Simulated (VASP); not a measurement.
Given:

```xyz
64
Lattice="11.5674 0.0000 0.0000 0.0000 11.5674 0.0000 0.0000 0.0000 11.5674" Properties=species:S:1:pos:R:3 pbc="T T T"
Ge     5.7973    11.5569    11.5596
Ge     7.2245     1.4456     1.4501
Ge     8.6790     2.8858    11.5507
Ge    10.1169     4.3417     1.4528
Ge     8.6796    11.5459     2.8910
Ge    10.1206     1.4475     4.3440
Ge     0.0088    11.5603    11.5595
Ge     1.4357     1.4579     1.4565
Ge     2.9067     2.8885     0.0061
Ge     4.3395     4.3537     1.4653
Ge     5.7937     5.7769    11.5574
Ge     7.2170     7.2329     1.4636
Ge     8.6814     8.6640     0.0029
Ge    10.1123    10.1327     1.4559
Ge     2.9049     0.0091     2.8916
Ge     4.3389     1.4682     4.3554
Ge     5.8117     2.8827     2.8828
Ge     7.2158     4.3526     4.3537
Ge     8.6832     5.7588     2.8838
Ge    10.1022     7.2313     4.3524
Ge     5.7930    11.5588     5.7759
Ge     7.2139     1.4686     7.2294
Ge     8.6873     2.8838     5.7581
Ge    10.1067     4.3513     7.2314
Ge     8.6763     0.0063     8.6623
Ge    10.1105     1.4548    10.1323
Ge     0.0088     5.7650    11.5633
Ge     1.4304     7.2417     1.4511
Ge     2.9003     8.6663    11.5509
Ge     4.3224    10.1393     1.4511
Ge     0.0206     2.8892     2.8913
Ge     1.4471     4.3524     4.3537
Ge     2.9017     5.7865     2.8869
Ge     4.3272     7.2438     4.3493
Ge     5.7811     8.6694     2.8843
Ge     7.2151    10.1213     4.3526
Ge     0.0080    11.5545     5.7702
Ge     1.4311     1.4439     7.2432
Ge     2.8991     2.8851     5.7901
Ge     4.3247     4.3521     7.2424
Ge     7.2202     7.2407     7.2474
Ge     8.6812     8.6667     5.7879
Ge    10.1171    10.1362     7.2449
Ge     2.9039    11.5449     8.6662
Ge     4.3253     1.4483    10.1370
Ge     5.7791     2.8878     8.6680
Ge     7.2168     4.3496    10.1235
Ge     8.6863     5.7836     8.6714
Ge    10.1228     7.2418    10.1390
Ge    11.5638     8.6641     2.8898
Ge     1.4316    10.1386     4.3403
Ge     0.0105     5.7772     5.7756
Ge     1.4464     7.2350     7.2340
Ge     2.8976     8.6718     5.7589
Ge     4.3356    10.1217     7.2330
Ge    11.5656     2.8850     8.6652
Ge     1.4315     4.3385    10.1399
Ge     2.8955     5.7598     8.6724
Ge     4.3313     7.2345    10.1242
Ge     5.8074     8.6702     8.6729
Ge     7.2271    10.1379    10.1377
Ge     0.0202     8.6657     8.6660
Ge     1.4351    10.1321    10.1327
Al     5.7932     5.7782     5.7773
```
Cell charge -1.

These are HSE06 screened hybrid, VASP's PBE PAW potentials (set 64) (plane waves; VASP 6.6.1) values and carry that method's errors. Numerical set-up: PREC = Normal, LREAL = Auto, ISYM = 0, NELECT = 256.0, EDIFF = 1E-5, 400 eV cut-off, 1×1×1 Γ-centred mesh, Gaussian smearing of 0.050 eV, potentials Ge Al.

The cell is charged, with a uniform compensating background. The supercell is sampled at Γ alone, which is coarse: total energies, pressure and levels can be off, energies of defects by several tenths of an eV.

### Question
Predict the energy per atom (σ→0), largest force.

### Answer

The energy per atom (σ→0) comes out as -5142 meV/atom and the largest force comes out as 0.467 eV/Å.

The absolute energy has meaning only against runs of the same code, potentials and settings.

The cell is a supercell with a defect, built from Ge (diamond): Al_Ge, charge -1. The cell's shape comes from a PBE relaxation. The run is not spin-polarised, so no state with unpaired spins was tried.
